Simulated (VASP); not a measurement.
Method: LDA (Ceperley-Alder, Perdew-Zunger), VASP's LDA PAW potentials (set 64) (plane waves; VASP).

VASP input:

### POSCAR
```
NaF
1
    0.0000000000     2.1606882754     2.1606882754
    2.1606882754    -0.0000000000     2.1606882754
    2.1606882754     2.1606882754    -0.0000000000
Na F
1 1
Direct
  0.0000000000   0.0000000000   0.0000000000
  0.5000000000   0.5000000000   0.5000000000
```

File KPOINTS:
```
kpoints
0
G
10 10 10
0 0 0
```

**INCAR**
```
ALGO=Normal
EDIFF=1E-6
EDIFFG=-0.02
ENCUT=620
IBRION=2
ISIF=3
ISMEAR=0
LASPH=T
LCHARG=F
LREAL=F
LWAVE=F
NELM=100
NSW=40
PREC=Accurate
PSTRESS=100
SIGMA=0.05
SYSTEM=NaF
```

POTCAR, in this order: Na_pv F (LDA.64 set). Program: vasp_std.

**Question.** What does the run give for the energy per atom (σ→0, without the pressure–volume term) and band gap (on the k-mesh)?

**Answer.** 
```yaml
energy per atom (σ→0): -4.628 eV/atom
band gap (on the k-mesh): 7.23 eV
```

File OSZICAR:
```
...
DAV:   5    -0.101059813033E+02   -0.45244E-03   -0.45243E-03  1205   0.829E-01    0.518E+00
DAV:   6    -0.929635499592E+01    0.80963E+00   -0.32028E+00  1258   0.214E+01    0.167E+00
DAV:   7    -0.926969711704E+01    0.26658E-01   -0.32609E-02  1067   0.254E+00    0.957E-01
DAV:   8    -0.925502485657E+01    0.14672E-01   -0.16158E-02  1190   0.318E+00    0.103E-01
DAV:   9    -0.925511721525E+01   -0.92359E-04   -0.15467E-03  1271   0.504E-01    0.603E-02
DAV:  10    -0.925507719318E+01    0.40022E-04   -0.24843E-04  1082   0.238E-01    0.747E-03
DAV:  11    -0.925507728135E+01   -0.88167E-07   -0.58012E-06  1109   0.301E-02
   1 F= -.79958743E+01 E0= -.79958743E+01  d E =-.799587E+01
```

The compound is NaF in the rock salt structure. It was relaxed first under an external pressure of 10 GPa. With PSTRESS set, F and E0 in the last line of OSZICAR are enthalpies per cell: they include the pressure–volume term, which the energy per atom above leaves out.
